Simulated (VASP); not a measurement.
Data:

```
CELL_PARAMETERS angstrom
      0.00000     3.38111     3.38111
      3.38111     0.00000     3.38111
      3.38111     3.38111     0.00000
ATOMIC_POSITIONS crystal
  Sn 0.00000 0.00000 0.00000
  Sn 0.25000 0.25000 0.25000
```

Method: optB88-vdW, VASP's PBE PAW potentials (set 64) (plane waves; VASP). Run with 520 eV cut-off, 10×10×10 Γ-centred mesh, first-order Methfessel-Paxton smearing of 0.10 eV, potentials Sn_d.

**Question.** Give the stress tensor in GPa (positive for a compressed cell).

**Answer.** 
```
-1.84   0.00   0.00
 0.00  -1.84   0.00
 0.00   0.00  -1.84
```
The pressure is its mean diagonal, -1.84 GPa.

The compound is Sn in the diamond structure, grey tin, stable below 13 °C. This cell is one point of a volume scan, at 1.06 of the reference volume.
